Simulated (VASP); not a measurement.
Write the native input for VASP 6.6.1 that does the following.

| Quantity | Value |
| --- | --- |
| Task | single point |
| Functional | PBE |
| Potentials or basis | VASP PAW PBE potentials, release 64 (Tl_d, Zr_sv, Sb) |
| Cutoff | 520 eV |
| k mesh | 4 × 4 × 2 |
| Occupations | fermi-dirac, width 0.05 eV |
| Spin | no spin polarisation |
| Dipole correction | no |
| Further INCAR settings | ALGO = Fast; EDIFF = 1e-06; NBANDS = 39 |

The structure of ZrTlSb lies in POSCAR:

```
ZrTlSb
1.0
    2.3537210000      4.0203000000      0.0252830000
   -2.3147520000      3.9978020000     -0.0253080000
    0.0855520000     -0.0000240000      7.8808690000
Tl Zr Sb
2 2 2
Direct
    0.3218114387      0.3182369924      0.2504952922
    0.6629249328      0.6630661617      0.7639492735
    0.9462614804      0.0776596623      0.9992792777
    0.0172562108      0.0289274443      0.5141148529
    0.3513438414      0.2955696552      0.7335196475
    0.6847481152      0.6212261080      0.2426986800
```

The cell was built by a generator and needn't be a form met in nature.

One way to write it, as run:

INCAR

```
SYSTEM = ZrTlSb
ALGO = Fast ; EDIFF = 1E-6
ENCUT = 520 ; GGA = PE
ISIF = 2 ; ISMEAR = -1
LASPH = .True. ; LCHARG = .True.
LELF = .True. ; LREAL = .False.
LVHAR = .True. ; LWAVE = .False.
NBANDS = 39 ; NELM = 100
PREC = Accurate ; SIGMA = 0.05
```

KPOINTS

```
k-points
0
Gamma
  4 4 2
  0 0 0
```

Potentials or basis: VASP PAW PBE potentials, release 64 (Tl_d, Zr_sv, Sb).

Launch:

```sh
$ cat potpaw_PBE.64/Tl_d/POTCAR potpaw_PBE.64/Zr_sv/POTCAR potpaw_PBE.64/Sb/POTCAR > POTCAR
$ mpirun -np 1 vasp_std > vasp.out
```

Results of the run:

| Item | Value |
| --- | --- |
| Pressure | 10.4 GPa |
| Largest force | 1.802 eV/Å |
| Band gap on the k mesh | none (metal or under the smearing width) |

Caveat: the k mesh is coarse (spacing up to 0.40 Å⁻¹), so the values aren't converged; forces of over 1 eV/Å show positions far from the minimum, so gaps and moduli don't describe the material at rest.

Wall time 110 s on 1 thread of Intel(R) Xeon(R) 6975P-C (Granite Rapids), with other jobs on the host, peak memory 0.33 GiB.
